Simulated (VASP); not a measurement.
# Al4W3C4 (an interface model) in VASP: single point with PBE+D3(BJ)

Aim: the single point of Al4W3C4 (an interface model) with PBE+D3(BJ).

Program: VASP 6.6.1. These are calculated values, not measurements. Logs are shortened: lines on timing, memory, paths and dates and some standing lists are left out, and cuts for length are marked.

## Step 1: Starting point

The cell holds a interface, 11 atoms: a = 2.920 Å, b = 2.920 Å, c = 29.333 Å, α = 90.00°, β = 90.00°, γ = 120.00°.

The cell was built by a generator and needn't be a form met in nature.

## Step 2: Single point, PBE+D3(BJ)

INCAR

```
SYSTEM = Al4W3C4
PREC = Accurate
ENCUT = 520
EDIFF = 1E-6
ISMEAR = 1
SIGMA = 0.1
LREAL = .False.
LASPH = .True.
NELM = 100
ALGO = Fast
ISIF = 2
LWAVE = .False.
LCHARG = .False.
LDIPOL = .True.
IDIPOL = 3
DIPOL = 0.5 0.5 0.459
GGA = PE
IVDW = 12
NBANDS = 46
```

KPOINTS

```
regular mesh
0
Gamma
  15 15 1
  0 0 0
```

POSCAR

```
Al4W3C4
1.0
    1.4602435473      2.5292160153      0.0000000000
   -2.9204870946      0.0000000000      0.0000000000
    0.0000000000      0.0000000000     29.3328597884
C W Al
4 3 4
Direct
    0.6666666667      0.3333333333      0.2045487567
    0.6666666667      0.3333333333      0.2935517191
    0.6666666667      0.3333333333      0.3884533677
    0.6666666667      0.3333333333      0.4803453939
    0.0000000000      0.0000000000      0.2418923462
    0.0000000000      0.0000000000      0.3410300747
    0.0000000000      0.0000000000      0.4393195672
    0.6666666667      0.3333333333      0.5468480259
    0.3333333333      0.6666666667      0.6247759660
    0.0000000000      1.0000000000      0.7040937731
    0.6666666667      0.3333333333      0.7831191949
```

Potentials or basis: VASP PAW PBE potentials, release 64 (C, W_sv, Al).

Started as:

```sh
cat potpaw_PBE.64/C/POTCAR potpaw_PBE.64/W_sv/POTCAR potpaw_PBE.64/Al/POTCAR > POTCAR
mpirun -np 1 vasp_std > vasp.out
```

OUTCAR:

```text
SYSTEM = Al4W3C4
   PREC = Accurate
   ENCUT = 520
   EDIFF = 1E-6
   ISMEAR = 1
   LREAL = .False.
   LASPH = .True.
   NELM = 100
   ISIF = 2
   GGA = PE
   IVDW = 12
 IVDW          = 12

 ion  position               nearest neighbor table
   1  0.667  0.333  0.205-   5 2.01   5 2.01   5 2.01
   2  0.667  0.333  0.294-   6 2.19   6 2.19   6 2.19   5 2.27   5 2.27   5 2.27
   3  0.667  0.333  0.388-   6 2.19   6 2.19   6 2.19   7 2.25   7 2.25   7 2.25
   4  0.667  0.333  0.480-   8 1.95   7 2.07   7 2.07   7 2.07
   5  0.000  0.000  0.242-   1 2.01   1 2.01   1 2.01   2 2.27   2 2.27   2 2.27   6 2.91
   6  0.000  0.000  0.341-   3 2.19   3 2.19   3 2.19   2 2.19   2 2.19   2 2.19   7 2.88   5 2.91

   7  0.000  0.000  0.439-   4 2.07   4 2.07   4 2.07   3 2.25   3 2.25   3 2.25   6 2.88
   8  0.667  0.333  0.547-   4 1.95   9 2.84   9 2.84   9 2.84
   9  0.333  0.667  0.625-   8 2.84   8 2.84   8 2.84  10 2.87  10 2.87  10 2.87
  10  0.000  0.000  0.704-  11 2.87  11 2.87  11 2.87   9 2.87   9 2.87   9 2.87
  11  0.667  0.333  0.783-  10 2.87  10 2.87  10 2.87

  LATTYP: Found a hexagonal cell.
 ALAT       =     2.9204870946
 C/A-ratio  =    10.0438244850

  Lattice vectors:

 A1 = (   1.4602435473,   2.5292160153,   0.0000000000)
 A2 = (  -2.9204870946,   0.0000000000,   0.0000000000)
 A3 = (   0.0000000000,   0.0000000000,  29.3328597884)

Analysis of symmetry for initial positions (statically):
=====================================================================
 Subroutine PRICEL returns:
 Original cell was already a primitive cell.

 Routine SETGRP: Setting up the symmetry group for a
 hexagonal supercell.

 Subroutine GETGRP returns: Found  6 space group operations
 (whereof  6 operations were pure point group operations)
 out of a pool of 24 trial point group operations.

The static configuration has the point symmetry C_3v.

Analysis of symmetry for dynamics (positions and initial velocities):
=====================================================================
 Subroutine PRICEL returns:
 Original cell was already a primitive cell.

 Routine SETGRP: Setting up the symmetry group for a
 hexagonal supercell.

 Subroutine GETGRP returns: Found  6 space group operations
 (whereof  6 operations were pure point group operations)
 out of a pool of 24 trial point group operations.

The dynamic configuration has the point symmetry C_3v.

 Subroutine INISYM returns: Found  6 space group operations
 (whereof  6 operations are pure point group operations),
 and found     1 'primitive' translations

----------------------------------------------------------------------------------------

                                     Primitive cell

  volume of cell :     216.6684

  direct lattice vectors                    reciprocal lattice vectors
     1.460243547  2.529216015  0.000000000     0.000000000  0.395379435  0.000000000
    -2.920487095  0.000000000  0.000000000    -0.342408635  0.197689718  0.000000000
     0.000000000  0.000000000 29.332859788     0.000000000  0.000000000  0.034091459

  length of vectors
     2.920487095  2.920487095 29.332859788     0.395379435  0.395379435  0.034091459

  position of ions in fractional coordinates (direct lattice)
     0.666666667  0.333333333  0.204548757
     0.666666667  0.333333333  0.293551719
     0.666666667  0.333333333  0.388453368
     0.666666667  0.333333333  0.480345394
     0.000000000  0.000000000  0.241892346
     0.000000000  0.000000000  0.341030075
     0.000000000  0.000000000  0.439319567
     0.666666667  0.333333333  0.546848026
     0.333333333  0.666666667  0.624775966
     0.000000000  0.000000000  0.704093773
     0.666666667  0.333333333  0.783119195

  ion indices of the primitive-cell ions
   primitive index   ion index
                 1           1
                 2           2
                 3           3
                 4           4
                 5           5
                 6           6
                 7           7
                 8           8
                 9           9
                10          10
                11          11

----------------------------------------------------------------------------------------

 KPOINTS: regular mesh

Automatic generation of k-mesh.
 Grid dimensions read from file:
 generate k-points for:   15   15    1

 Generating k-lattice:

  Cartesian coordinates                     Fractional coordinates (reciprocal lattice)
     0.000000000  0.026358629  0.000000000     0.066666667  0.000000000  0.000000000
    -0.022827242  0.013179315  0.000000000    -0.000000000  0.066666667  0.000000000
     0.000000000  0.000000000  0.034091459     0.000000000  0.000000000  1.000000000

  Length of vectors
     0.026358629  0.026358629  0.034091459

  Shift w.r.t. Gamma in fractional coordinates (k-lattice)
     0.000000000  0.000000000  0.000000000

 Subroutine IBZKPT returns following result:
 ===========================================

 Found     27 irreducible k-points:

 Following reciprocal coordinates:
            Coordinates               Weight
  0.000000  0.000000  0.000000      1.000000
  0.066667  0.000000  0.000000      6.000000
  0.133333  0.000000  0.000000      6.000000
  0.200000  0.000000  0.000000      6.000000
  0.266667  0.000000  0.000000      6.000000
  0.333333  0.000000  0.000000      6.000000
[... 16 lines left out ...]
  0.333333  0.200000  0.000000     12.000000
  0.400000  0.200000  0.000000      6.000000
 [... further k-points ...]
   k-points           NKPTS =     27   k-points in BZ     NKDIM =     27   number of bands    NBANDS=     46
   number of dos      NEDOS =    301   number of ions     NIONS =     11
   total plane-waves  NPLWV = 129024
   dimension x,y,z NGX =    24 NGY =   24 NGZ =  224
   dimension x,y,z NGXF=    48 NGYF=   48 NGZF=  448
   ions per type =               4   3   4
   NGX,Y,Z   is equivalent  to a cutoff of  13.66, 13.66, 12.70 a.u.
   NGXF,Y,Z  is equivalent  to a cutoff of  27.32, 27.32, 25.39 a.u.
 SYSTEM =  Al4W3C4
   PREC   = accura    normal or accurate (medium, high low for compatibility)
   ISTART =      0    job   : 0-new  1-cont  2-samecut
   ICHARG =      2    charge: 1-file 2-atom 10-const
   ISPIN  =      1    spin polarized calculation?
   LNONCOLLINEAR =      F non collinear calculations
   LSORBIT =      F    spin-orbit coupling
   LASPH  =      T    aspherical Exc in radial PAW
   ENCUT  =  520.0 eV  38.22 Ry    6.18 a.u.   5.43  5.43 54.54*2*pi/ulx,y,z
   NELM   =    100;   NELMIN=  2; NELMDL= -5     # of ELM steps
   EDIFF  = 0.1E-05   stopping-criterion for ELM
   LREAL  =      F    real-space projection
   EDIFFG = 0.1E-04   stopping-criterion for IOM
   NSW    =      0    number of steps for IOM
   IBRION =     -1    ionic relax: 0-MD 1-quasi-New 2-CG
   NFREE  =      0    steps in history (QN), initial steepest desc. (CG)
   ISIF   =      2    stress and relaxation
   ISYM   =      2    0-nonsym 1-usesym 2-fastsym
   POTIM  = 0.5000    time-step for ionic-motion
   TEBEG  =    0.0;   TEEND  =   0.0 temperature during run
   PSTRESS=    0.0 pullay stress
   NELECT =      70.0000    total number of electrons
   NUPDOWN=      -1.0000    fix difference up-down
   EMIN   =  10.00;   EMAX   =-10.00  energy-range for DOS
   EFERMI =   0.00;   METHOD = LEGACY
   ISMEAR =     1;   SIGMA  =   0.10  broadening in eV -4-tet -1-fermi 0-gaus
   EFERMI_NEDOS =   21; number of points for ismear=-14 and -15
   IALGO  =     68    algorithm
   IMIX   =      4    mixing-type and parameters
     AMIX     =   0.40;   BMIX     =  1.00
     AMIX_MAG =   1.60;   BMIX_MAG =  1.00
  volume/ion in A,a.u.               =      19.70       132.92
  Fermi-wavevector in a.u.,A,eV,Ry     =   1.123334  2.122794 17.168915  1.261880
  Thomas-Fermi vector in A             =   2.260000
   LORBIT       =      0    0 simple, 1 ext, 2 COOP (PROOUT), +10 PAW based schemes
   GGA     = PE    functional components
   LHFCALC =     F    Hartree Fock is set to
   AEXX    =    0.0000 exact exchange contribution
   IVDW    =    12    specifies the selected vdW correction
   LEPSILON=     F    determine dielectric tensor
   LRPA    =     F    only Hartree local field effects (RPA)
 non-spin polarized calculation
 RMM-DIIS sequential band-by-band and
 Methfessel and Paxton  Order N= 1 SIGMA  =   0.10
  energy-cutoff  :      520.00
  volume of cell :      216.67
 maximum number of plane-waves:      5977
 NGX is ok and might be reduce to    24
   NGX = 11   NGY = 11   NGZ =109

 dipolmoment           0.000000      0.000000      0.006107 electrons x Angstroem

 number of electron      70.0000004 magnetization

 dipolmoment           0.000000      0.000000     -0.089568 electrons x Angstroem

 Free energy of the ion-electron system (eV)
  ---------------------------------------------------
  ext. energy  EPLUGINS =         0.00000000
  ---------------------------------------------------
  free energy    TOTEN  =       -86.86959337 eV

  energy without entropy =      -86.86718856  energy(sigma->0) =      -86.86879177

 E-fermi :   3.6696     XC(G=0):  -8.1478

 val. band max:        3.6526094064   @ k =   0.4667   0.0667   0.0000
 cond. band min:       3.6957758986   @ k =   0.4667   0.0667   0.0000
 fundamental gap:      0.0431664922
 Fermi energy:         3.6696010066

 k-point     1 :       0.0000    0.0000    0.0000
  band No.  band energies     occupation
      1     -70.1017      2.00000
      2     -70.0658      2.00000
      3     -69.9916      2.00000
      4     -34.6191      2.00000
      5     -34.3544      2.00000
      6     -34.1705      2.00000
[... 38 lines left out ...]
     45       9.6494      0.00000
     46       9.6790      0.00000

 k-point     2 :       0.0667    0.0000    0.0000
  band No.  band energies     occupation
      1     -70.0994      2.00000
      2     -70.0634      2.00000
      3     -69.9892      2.00000
      4     -34.6125      2.00000
      5     -34.3486      2.00000
      6     -34.1657      2.00000
[... 38 lines left out ...]
     45       9.4980      0.00000
     46       9.5849      0.00000

 k-point     3 :       0.1333    0.0000    0.0000
  band No.  band energies     occupation
      1     -70.0927      2.00000
      2     -70.0564      2.00000
      3     -69.9824      2.00000
      4     -34.5937      2.00000
      5     -34.3324      2.00000
      6     -34.1982      2.00000
[... 38 lines left out ...]
     45       9.2280      0.00000
     46       9.4283      0.00000

 k-point     4 :       0.2000    0.0000    0.0000
  band No.  band energies     occupation
      1     -70.0829      2.00000
      2     -70.0462      2.00000
      3     -69.9724      2.00000
      4     -34.5659      2.00000
      5     -34.3504      2.00000
      6     -34.3072      2.00000
[... 920 lines left out ...]
     45       7.9821      0.00000
     46       8.0738      0.00000

 k-point    23 :       0.3333    0.2000    0.0000
  band No.  band energies     occupation
      1     -70.0448      2.00000
      2     -70.0065      2.00000
      3     -69.9337      2.00000
      4     -34.7615      2.00000
      5     -34.6524      2.00000
      6     -34.5829      2.00000
[... 38 lines left out ...]
     45       7.3691      0.00000
     46       7.8023      0.00000

 k-point    24 :       0.4000    0.2000    0.0000
  band No.  band energies     occupation
      1     -70.0429      2.00000
      2     -70.0045      2.00000
      3     -69.9318      2.00000
      4     -34.7772      2.00000
      5     -34.6672      2.00000
      6     -34.5978      2.00000
[... 38 lines left out ...]
     45       7.3304      0.00000
     46       7.8431      0.00000

 [... further k-points ...]

------------------------ aborting loop because EDIFF is reached ----------------------------------------

 vacuum level on the upper side and lower side of the slab       (xc-potential included)        -1.508         0.961

 Edisp (eV)   -3.66671

 E8    (eV) :    -1.6654

  FORCE on cell =-STRESS in cart. coord.  units (eV):
  Direction    XX          YY          ZZ          XY          YZ          ZX
  --------------------------------------------------------------------------------------
  -------------------------------------------------------------------------------------
  Total       1.83334     1.83334    -2.62969     0.00000     0.00000     0.00000
  in kB      13.55680    13.55680   -19.44551     0.00000     0.00000     0.00000
  external pressure =        2.56 kB  Pullay stress =        0.00 kB

 VOLUME and BASIS-vectors are now :
 -----------------------------------------------------------------------------
  energy-cutoff  :      520.00
  volume of cell :      216.67
      direct lattice vectors                 reciprocal lattice vectors
     1.460243547  2.529216015  0.000000000     0.000000000  0.395379435  0.000000000
    -2.920487095  0.000000000  0.000000000    -0.342408635  0.197689718  0.000000000
     0.000000000  0.000000000 29.332859788     0.000000000  0.000000000  0.034091459

 POSITION                                       TOTAL-FORCE (eV/Angst)
 -----------------------------------------------------------------------------------
      0.00000      1.68614      6.00000        -0.000000     -0.000000     -0.013376
      0.00000      1.68614      8.61071        -0.000000      0.000000      0.024597
      0.00000      1.68614     11.39445        -0.000000     -0.000000     -0.008536
      0.00000      1.68614     14.08990        -0.000000      0.000000      0.049284
      0.00000      0.00000      7.09539        -0.000000      0.000000      0.180960
      0.00000      0.00000     10.00339         0.000000     -0.000000      0.022866
      0.00000      0.00000     12.88650         0.000000      0.000000     -0.063173
      0.00000      1.68614     16.04062         0.000000      0.000000     -0.034207
     -1.46024      0.84307     18.32647         0.000000     -0.000000     -0.020818
      0.00000      0.00000     20.65308         0.000000      0.000000     -0.050626
      0.00000      1.68614     22.97113         0.000000      0.000000     -0.086971
 -----------------------------------------------------------------------------------
    total drift:                               -0.000000     -0.000000     -0.000590

  FREE ENERGIE OF THE ION-ELECTRON SYSTEM (eV)
  ---------------------------------------------------
  free  energy   TOTEN  =       -90.5363035455 eV

  energy  without entropy=      -90.5338987314  energy(sigma->0) =      -90.53550194

 vacuum level on the upper side and lower side of the slab         7.441        10.035
```

It took 15 min on 1 thread of Intel Xeon Platinum 8559C (Emerald Rapids), shared host; peak memory 0.52 GiB.

Results:

```yaml
Free_energy: -90.5363 eV
Largest_force: 0.181 eV/Å
Band_gap_on_the_k_mesh: none (metal or under the smearing width)
Dispersion_energy_per_atom: -0.333 eV
```

Forces on the atoms (eV/Å):
```
C    0.000  0.000 -0.013
C    0.000  0.000  0.025
C    0.000  0.000 -0.009
C    0.000  0.000  0.049
W    0.000  0.000  0.181
W    0.000  0.000  0.023
W    0.000  0.000 -0.063
Al   0.000  0.000 -0.034
Al   0.000  0.000 -0.021
Al   0.000  0.000 -0.051
Al   0.000  0.000 -0.087
```

Spin-orbit coupling is left out, which matters for the levels of W.
